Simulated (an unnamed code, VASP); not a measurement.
One calculation of WSeS, two programs

```
S W Se
1.0
     3.19251    0.00000    0.00000
    -1.59626    2.76480    0.00000
     0.00000    0.00000   21.40000
S W Se
1 1 1
Direct
  0.66667 0.33333 0.34283
  0.33333 0.66667 0.41463
  0.66667 0.33333 0.49451
```

Alike in both runs: task single point; functional PBEsol; dispersion D4; k mesh 12 × 12 × 1; occupations gaussian, width 0.04 eV; no spin polarisation.

|  | VASP | unnamed code |
| --- | --- | --- |
| version | VASP 6.6.1 | unnamed code |
| potentials or method | VASP PAW PBE potentials, release 64 (S, W_sv, Se) | scalar-relativistic, plane waves, PAW |
| plane-wave cutoff (eV) | 520 | 420 |
| valence electrons in the cell | 26 | 36 |

```csv
,VASP,unnamed code,unnamed code less VASP
gap on the k mesh at the Fermi level (eV),1.81,1.81,-0.001
least direct gap on the mesh (eV),1.89,1.89,+0.001
rms of the force components (eV/Å),0.025,0.001,-0.0244
```

Atom by atom the forces differ by 0.025 eV/Å (rms over components). The functional is the same, so the differences come from potentials, cutoffs and numerics. The two sets of potentials don't hold the same shells in valence. The unnamed code warned: «pseudo_functional_mismatch».

Caveats: the PAW data sets were made with another functional, which shifts forces and pressure a little (VASP); spin-orbit coupling is left out, which moves the levels of the heavy elements.

Time and hardware:

- unnamed code: 4.6 s of wall time on 2 threads of an Intel Xeon 6975P-C (Granite Rapids), started by `dft run input.yaml --threads 2 --pin off --max-ram 5120MiB --backend cpu --events-out ev --progress --plain --runs-dir out`.

Each run was timed once on a shared host, so it is rough. A time includes anything else that the run computed. The unnamed code was a development build.
